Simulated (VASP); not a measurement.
# BH5NCl (P1) in VASP: single point with PBE

Aim: the single point of BH5NCl with PBE.

All numbers are computed with VASP 6.6.1; they aren't measurements. Logs are shortened: lines on timing, memory, paths and dates and some standing lists are left out, and cuts for length are marked.

## (1) The cell of the first run

The typed cell holds 16 atoms: a = 4.428 Å, b = 4.374 Å, c = 8.186 Å, α = 91.46°, β = 90.30°, γ = 83.26°.

## (2) Single point, PBE

The input, INCAR:

```
PREC = Accurate ; ENCUT = 600
EDIFF = 1E-6 ; ISMEAR = 0
SIGMA = 0.2288 ; LREAL = F
LASPH = T ; NELM = 120
ALGO = Normal ; ISIF = 2
LWAVE = F ; LCHARG = F
GGA = PE ; NBANDS = 34
GGA_COMPAT = F
```

The input, KPOINTS:

```
Automatic mesh
0
Gamma
  4 4 3
  0.5 0 0
```

The input, POSCAR:

```
BH5NCl
1.0
    3.3076800000      2.9442860000      0.0116950000
    3.2713010000     -2.9031170000      0.0561790000
   -0.0839580000      0.0622710000     -8.1851270000
Cl B N H
2 2 2 10
Direct
    0.6508360000      0.3447440000      0.1598280000
    0.3486760000      0.6799000000      0.6604230000
    0.8478440000      0.1396350000      0.9705860000
    0.1564690000      0.8595970000      0.4750900000
    0.0923390000      0.8930460000      0.0500030000
    0.9017790000      0.1011750000      0.5527120000
    0.9540650000      0.3321270000      0.9168040000
    0.0229980000      0.6773290000      0.4082550000
    0.6852430000      0.0300470000      0.8981920000
    0.3058680000      0.9708400000      0.4186320000
    0.2183550000      0.7764620000      0.9490450000
    0.7877910000      0.2044680000      0.4549390000
    0.0166970000      0.7606030000      0.1226910000
    0.9878470000      0.2661960000      0.6245450000
    0.2549400000      0.9830840000      0.1166580000
    0.7314030000      0.0323820000      0.6250470000
```

Potentials or basis: VASP PAW PBE potentials, release 64 (Cl, B, N, H).

On the command line:

```console
> cat potpaw_PBE.64/Cl/POTCAR potpaw_PBE.64/B/POTCAR potpaw_PBE.64/N/POTCAR potpaw_PBE.64/H/POTCAR > POTCAR
> mpirun -np 1 vasp_std > vasp.out
```

OUTCAR:

```text
PREC = Accurate
   ENCUT = 600
   EDIFF = 1E-6
   ISMEAR = 0
   LREAL = F
   LASPH = T
   NELM = 120
   ISIF = 2
   GGA = PE

 ion  position               nearest neighbor table
   1  0.651  0.345  0.160-   3 1.93
   2  0.349  0.680  0.660-   4 1.88
   3  0.848  0.140  0.971-   9 1.08   7 1.11   5 1.59   1 1.93
   4  0.156  0.860  0.475-  10 0.99   8 1.17   6 1.58   2 1.88
   5  0.092  0.893  0.050-  13 0.93  15 1.01  11 1.08   3 1.59
   6  0.902  0.101  0.553-  14 1.03  12 1.03  16 1.04   4 1.58
   7  0.954  0.332  0.917-   3 1.11
   8  0.023  0.677  0.408-   4 1.17
   9  0.685  0.030  0.898-   3 1.08
  10  0.306  0.971  0.419-   4 0.99
  11  0.218  0.776  0.949-   5 1.08
  12  0.788  0.204  0.455-   6 1.03
  13  0.017  0.761  0.123-   5 0.93
  14  0.988  0.266  0.625-   6 1.03
  15  0.255  0.983  0.117-   5 1.01
  16  0.731  0.032  0.625-   6 1.04

  LATTYP: Found a triclinic cell.
 ALAT       =     4.3740890055
 B/A-ratio  =     1.0123901265
 C/A-ratio  =     1.8714284119
 COS(alpha) =     0.0052439373
 COS(beta)  =     0.0255621863
 COS(gamma) =     0.1173722834

  Lattice vectors:

 A1 = (   3.2713010000,  -2.9031170000,   0.0561790000)
 A2 = (   3.3076800000,   2.9442860000,   0.0116950000)
 A3 = (   0.0839580000,  -0.0622710000,   8.1851270000)

Analysis of symmetry for initial positions (statically):
=====================================================================
 Subroutine PRICEL returns:
 Original cell was already a primitive cell.

 Routine SETGRP: Setting up the symmetry group for a
 triclinic supercell.

 Subroutine GETGRP returns: Found  1 space group operations
 (whereof  1 operations were pure point group operations)
 out of a pool of  2 trial point group operations.

The static configuration has the point symmetry C_1 .

Analysis of symmetry for dynamics (positions and initial velocities):
=====================================================================
 Subroutine PRICEL returns:
 Original cell was already a primitive cell.

 Routine SETGRP: Setting up the symmetry group for a
 triclinic supercell.

 Subroutine GETGRP returns: Found  1 space group operations
 (whereof  1 operations were pure point group operations)
 out of a pool of  2 trial point group operations.

The dynamic configuration has the point symmetry C_1 .

 Subroutine INISYM returns: Found  1 space group operations
 (whereof  1 operations are pure point group operations),
 and found     1 'primitive' translations

----------------------------------------------------------------------------------------

                                     Primitive cell

  volume of cell :     157.4087

  direct lattice vectors                    reciprocal lattice vectors
     3.307680000  2.944286000  0.011695000     0.150937575  0.170075113 -0.000254323
     3.271301000 -2.903117000  0.056179000     0.153105182 -0.171990520 -0.002878932
    -0.083958000  0.062271000 -8.185127000     0.001266506 -0.000937460 -0.122192937

  length of vectors
     4.428284522  4.374089006  8.185794441     0.227393405  0.230282921  0.122203096

  position of ions in fractional coordinates (direct lattice)
     0.650836000  0.344744000  0.159828000
     0.348676000  0.679900000  0.660423000
     0.847844000  0.139635000  0.970586000
     0.156469000  0.859597000  0.475090000
     0.092339000  0.893046000  0.050003000
     0.901779000  0.101175000  0.552712000
[... 8 lines left out ...]
     0.254940000  0.983084000  0.116658000
     0.731403000  0.032382000  0.625047000

  ion indices of the primitive-cell ions
   primitive index   ion index
                 1           1
                 2           2
                 3           3
                 4           4
                 5           5
                 6           6
[... 8 lines left out ...]
                15          15
                16          16

----------------------------------------------------------------------------------------

 KPOINTS: Automatic mesh

Automatic generation of k-mesh.
 Grid dimensions read from file:
 generate k-points for:    4    4    3

 Generating k-lattice:

  Cartesian coordinates                     Fractional coordinates (reciprocal lattice)
     0.037734394  0.042518778 -0.000063581     0.250000000 -0.000000000 -0.000000000
     0.038276295 -0.042997630 -0.000719733    -0.000000000  0.250000000  0.000000000
     0.000422169 -0.000312487 -0.040730979    -0.000000000 -0.000000000  0.333333333

  Length of vectors
     0.056848351  0.057570730  0.040734365

  Shift w.r.t. Gamma in fractional coordinates (k-lattice)
     0.500000000  0.000000000  0.000000000

 Subroutine IBZKPT returns following result:
 ===========================================

 Found     24 irreducible k-points:

 Following reciprocal coordinates:
            Coordinates               Weight
  0.125000 -0.000000  0.000000      2.000000
  0.375000 -0.000000 -0.000000      2.000000
  0.125000  0.250000  0.000000      2.000000
  0.375000  0.250000  0.000000      2.000000
 -0.375000  0.250000  0.000000      2.000000
 -0.125000  0.250000  0.000000      2.000000
[... 16 lines left out ...]
 -0.375000 -0.250000  0.333333      2.000000
 -0.125000 -0.250000  0.333333      2.000000
   k-points           NKPTS =     24   k-points in BZ     NKDIM =     24   number of bands    NBANDS=     34
   number of dos      NEDOS =    301   number of ions     NIONS =     16
   total plane-waves  NPLWV =  90720
   dimension x,y,z NGX =    36 NGY =   36 NGZ =   70
   dimension x,y,z NGXF=    72 NGYF=   72 NGZF=  140
   ions per type =               2   2   2  10
   NGX,Y,Z   is equivalent  to a cutoff of  13.52, 13.68, 14.22 a.u.
   NGXF,Y,Z  is equivalent  to a cutoff of  27.03, 27.37, 28.43 a.u.
 SYSTEM =  unknown system
   PREC   = accura    normal or accurate (medium, high low for compatibility)
   ISTART =      0    job   : 0-new  1-cont  2-samecut
   ICHARG =      2    charge: 1-file 2-atom 10-const
   ISPIN  =      1    spin polarized calculation?
   LNONCOLLINEAR =      F non collinear calculations
   LSORBIT =      F    spin-orbit coupling
   LASPH  =      T    aspherical Exc in radial PAW
   ENCUT  =  600.0 eV  44.10 Ry    6.64 a.u.   8.84  8.74 16.35*2*pi/ulx,y,z
   NELM   =    120;   NELMIN=  2; NELMDL= -5     # of ELM steps
   EDIFF  = 0.1E-05   stopping-criterion for ELM
   LREAL  =      F    real-space projection
   EDIFFG = 0.1E-04   stopping-criterion for IOM
   NSW    =      0    number of steps for IOM
   IBRION =     -1    ionic relax: 0-MD 1-quasi-New 2-CG
   NFREE  =      0    steps in history (QN), initial steepest desc. (CG)
   ISIF   =      2    stress and relaxation
   ISYM   =      2    0-nonsym 1-usesym 2-fastsym
   POTIM  = 0.5000    time-step for ionic-motion
   TEBEG  =    0.0;   TEEND  =   0.0 temperature during run
   PSTRESS=    0.0 pullay stress
   NELECT =      40.0000    total number of electrons
   NUPDOWN=      -1.0000    fix difference up-down
   EMIN   =  10.00;   EMAX   =-10.00  energy-range for DOS
   EFERMI =   0.00;   METHOD = LEGACY
   ISMEAR =     0;   SIGMA  =   0.23  broadening in eV -4-tet -1-fermi 0-gaus
   EFERMI_NEDOS =   21; number of points for ismear=-14 and -15
   IALGO  =     38    algorithm
   IMIX   =      4    mixing-type and parameters
     AMIX     =   0.40;   BMIX     =  1.00
     AMIX_MAG =   1.60;   BMIX_MAG =  1.00
  volume/ion in A,a.u.               =       9.84        66.39
  Fermi-wavevector in a.u.,A,eV,Ry     =   1.036936  1.959525 14.629477  1.075236
  Thomas-Fermi vector in A             =   2.171350
   LORBIT       =      0    0 simple, 1 ext, 2 COOP (PROOUT), +10 PAW based schemes
   GGA     = PE    functional components
   LHFCALC =     F    Hartree Fock is set to
   AEXX    =    0.0000 exact exchange contribution
   IVDW    =     0    specifies the selected vdW correction
   LEPSILON=     F    determine dielectric tensor
   LRPA    =     F    only Hartree local field effects (RPA)
 non-spin polarized calculation
 Gauss-broadening in eV      SIGMA  =   0.23
  energy-cutoff  :      600.00
  volume of cell :      157.41
 maximum number of plane-waves:      5264
   NGX = 17   NGY = 17   NGZ = 33

 number of electron      40.0000001 magnetization

 Free energy of the ion-electron system (eV)
  ---------------------------------------------------
  ext. energy  EPLUGINS =         0.00000000
  ---------------------------------------------------
  free energy    TOTEN  =       -73.54984215 eV

  energy without entropy =      -73.54984215  energy(sigma->0) =      -73.54984215

 E-fermi :  -0.1773     XC(G=0):  -7.9210

 val. band max:       -1.2683167179   @ k =   0.1250  -0.0000   0.0000
 cond. band min:       4.7199348209   @ k =   0.1250  -0.0000   0.3333
 fundamental gap:      5.9882515388
 Fermi energy:        -0.1772643612

 k-point     1 :       0.1250   -0.0000    0.0000
  band No.  band energies     occupation
      1     -18.5316      2.00000
      2     -18.2020      2.00000
      3     -14.9249      2.00000
      4     -14.6619      2.00000
      5      -9.0311      2.00000
      6      -8.3976      2.00000
[... 24 lines left out ...]
     31       9.0531      0.00000
     32       9.5889      0.00000

 k-point     2 :       0.3750   -0.0000   -0.0000
  band No.  band energies     occupation
      1     -18.4881      2.00000
      2     -18.1458      2.00000
      3     -15.0109      2.00000
      4     -14.7213      2.00000
      5      -8.8970      2.00000
      6      -8.3820      2.00000
[... 24 lines left out ...]
     31       9.3937      0.00000
     32       9.5790      0.00000

 k-point     3 :       0.1250    0.2500    0.0000
  band No.  band energies     occupation
      1     -18.5055      2.00000
      2     -18.1729      2.00000
      3     -14.9447      2.00000
      4     -14.6809      2.00000
      5      -8.9858      2.00000
      6      -8.3843      2.00000
[... 24 lines left out ...]
     31       8.9891      0.00000
     32       9.5026      0.00000

 k-point     4 :       0.3750    0.2500    0.0000
  band No.  band energies     occupation
      1     -18.4730      2.00000
      2     -18.1303      2.00000
      3     -14.9761      2.00000
      4     -14.6951      2.00000
      5      -8.8932      2.00000
      6      -8.4332      2.00000
[... 24 lines left out ...]
     31       9.0934      0.00000
     32       9.2952      0.00000

 k-point     5 :      -0.3750    0.2500    0.0000
  band No.  band energies     occupation
      1     -18.4661      2.00000
      2     -18.1217      2.00000
      3     -15.0068      2.00000
      4     -14.7173      2.00000
      5      -8.8528      2.00000
      6      -8.4367      2.00000
[... 584 lines left out ...]
     31       9.2283      0.00000
     32       9.3530      0.00000

 k-point    22 :       0.3750   -0.2500    0.3333
  band No.  band energies     occupation
      1     -18.4649      2.00000
      2     -18.1230      2.00000
      3     -15.0040      2.00000
      4     -14.7218      2.00000
      5      -8.7658      2.00000
      6      -8.4549      2.00000
[... 24 lines left out ...]
     31       9.2443      0.00000
     32       9.5444      0.00000

 k-point    23 :      -0.3750   -0.2500    0.3333
  band No.  band energies     occupation
      1     -18.4717      2.00000
      2     -18.1319      2.00000
      3     -14.9754      2.00000
      4     -14.6970      2.00000
      5      -8.7841      2.00000
      6      -8.4938      2.00000
[... 24 lines left out ...]
     31       9.1545      0.00000
     32       9.6158      0.00000

 k-point    24 :      -0.1250   -0.2500    0.3333
  band No.  band energies     occupation
      1     -18.5036      2.00000
      2     -18.1752      2.00000
      3     -14.9441      2.00000
      4     -14.6825      2.00000
      5      -8.8617      2.00000
      6      -8.4918      2.00000
[... 24 lines left out ...]
     31       8.9000      0.00000
     32       9.5046      0.00000
 [bands above 32 left out]

------------------------ aborting loop because EDIFF is reached ----------------------------------------

  FORCE on cell =-STRESS in cart. coord.  units (eV):
  Direction    XX          YY          ZZ          XY          YZ          ZX
  --------------------------------------------------------------------------------------
  -------------------------------------------------------------------------------------
  Total       16.9536401      3.4149168      5.5964317     -0.5926580     -1.7536782      3.9363827
  in kB      172.5618908     34.7585825     56.9630377     -6.0323442    -17.8497378     40.0663005
  external PRESSURE =      88.0945036 kB  Pullay stress =       0.0000000 kB

 VOLUME and BASIS-vectors are now :
 -----------------------------------------------------------------------------
  energy-cutoff  :      600.00
  volume of cell :      157.41
      direct lattice vectors                 reciprocal lattice vectors
     3.307680000  2.944286000  0.011695000     0.150937575  0.170075113 -0.000254323
     3.271301000 -2.903117000  0.056179000     0.153105182 -0.171990520 -0.002878932
    -0.083958000  0.062271000 -8.185127000     0.001266506 -0.000937460 -0.122192937

 POSITION                                       TOTAL-FORCE (eV/Angst)
 -----------------------------------------------------------------------------------
      3.26710      0.92537     -1.28123        -0.304633     -0.276672     -0.191150
      3.32202     -0.90610     -5.36337        -0.089040      0.757016     -0.480788
      3.17970      2.15136     -7.92661         1.210874      0.848765     -3.798501
      3.28966     -2.00524     -3.83855        -6.791182     -1.470429     -4.807612
      3.22265     -2.31763     -0.35803         4.069748      0.160579      5.022374
      3.26737      2.39579     -4.50779        -0.073980     -0.971500     -0.027432
[... 8 lines left out ...]
      4.04943     -2.09613     -0.89665         1.016050     -0.196463     -0.231632
      2.47270      2.09837     -5.10572        -0.114798      0.656327      0.310336
 -----------------------------------------------------------------------------------
    total drift:                                0.000063     -0.000391     -0.000154

  FREE ENERGIE OF THE ION-ELECTRON SYSTEM (eV)
  ---------------------------------------------------
  free  energy   TOTEN  =       -73.5498421484 eV

  energy  without entropy=      -73.5498421484  energy(sigma->0) =      -73.54984215
```

Wall time 5.1 min (1 thread of Intel Xeon 8481C, shared host); peak memory 0.37 GiB.

Results:

* Free energy: -73.5498 eV
* Pressure: 8.8 GPa
* Largest force: 8.450 eV/Å
* Band gap on the k mesh: 5.99 eV (least direct gap 6.10 eV)

Forces on the atoms (eV/Å):
```
Cl  -0.305 -0.277 -0.191
Cl  -0.089  0.757 -0.481
B    1.211  0.849 -3.799
B   -6.791 -1.470 -4.808
N    4.070  0.161  5.022
N   -0.074 -0.972 -0.027
H    2.146 -0.168  1.390
H   -0.568  0.389  0.694
H   -3.136 -0.549  1.998
H    7.009  0.989  4.212
H   -0.540 -0.888 -1.437
H    0.270 -0.248 -0.075
H   -4.449  1.056 -2.812
H    0.346 -0.088  0.234
H    1.016 -0.196 -0.232
H   -0.115  0.656  0.310
```

Stress tensor (GPa, compression positive):
```
17.26 -0.60  4.01
-0.60  3.48 -1.78
 4.01 -1.78  5.70
```

Levels at points of the mesh, in eV from the valence-band top:
| k point | band 18 | band 19 | band 20 | band 21 | band 22 | band 23 |
| --- | --- | --- | --- | --- | --- | --- |
| (0.12, 0.00, 0.00) | -0.54 | -0.35 | 0.00 | 6.22 | 6.56 | 7.08 |

Caveat: the stress differs along the axes, from 3 to 17 GPa; a shifted mesh leaves out Γ, where band edges can lie; forces of over 1 eV/Å act on the atoms, so gaps and moduli don't describe the material at rest. A k mesh can miss the band edges.
